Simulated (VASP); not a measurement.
Input:

```
CELL_PARAMETERS angstrom
      3.47100     0.00000     0.00000
      0.00000     3.47100     0.00000
      0.00000     0.00000     3.47100
ATOMIC_POSITIONS crystal
  Ti 0.00000 0.00000 0.00000
  P  0.50000 0.50000 0.50000
```

These are PBEsol GGA, VASP's PBE PAW potentials (set 64) (plane waves; VASP) values and carry that method's errors. Run with 400 eV cut-off, 10×10×10 Γ-centred mesh, first-order Methfessel-Paxton smearing of 0.10 eV, potentials Ti_sv P.

Energy and stress use the plane-wave basis of the starting cell.

Question: The ions, cell shape and volume are relaxed. Which structure does the run end with?

Answer: 
```
CELL_PARAMETERS angstrom
      3.03893     0.00000     0.00000
      0.00000     3.03893     0.00000
      0.00000     0.00000     3.03893
ATOMIC_POSITIONS crystal
  Ti 0.00000 0.00000 0.00000
  P  0.50000 0.50000 0.50000
```
Space group Pm-3m (221), at a tolerance of 0.03 Å.

Question: How do energy and volume change from the first to the last step?

Answer: The energy (σ→0) changes by -809.3 meV/atom and the volume by -32.9 %, in 6 ionic steps.

```
step  E(σ→0) (eV)  max force (eV/Å)  pressure (GPa)  volume (Å³)
----  -----------  ----------------  --------------  -----------
1        -14.1535             0.000          -26.46        41.82
2        -15.4466             0.000           30.50        24.21
3        -15.7721             0.000           -0.42        28.13
4        -15.7716             0.000            0.93        27.90
5        -15.7718             0.000           -0.77        28.21
6        -15.7721             0.000           -0.02        28.06
```

The structure was generated: TiP was put into the CsCl type type (Pm-3m), which need not be its known phase. This run relaxes it. Symmetry was kept, so distortions that lower it aren't found. The electron count is odd and the run is not spin-polarised, which forces a metal.
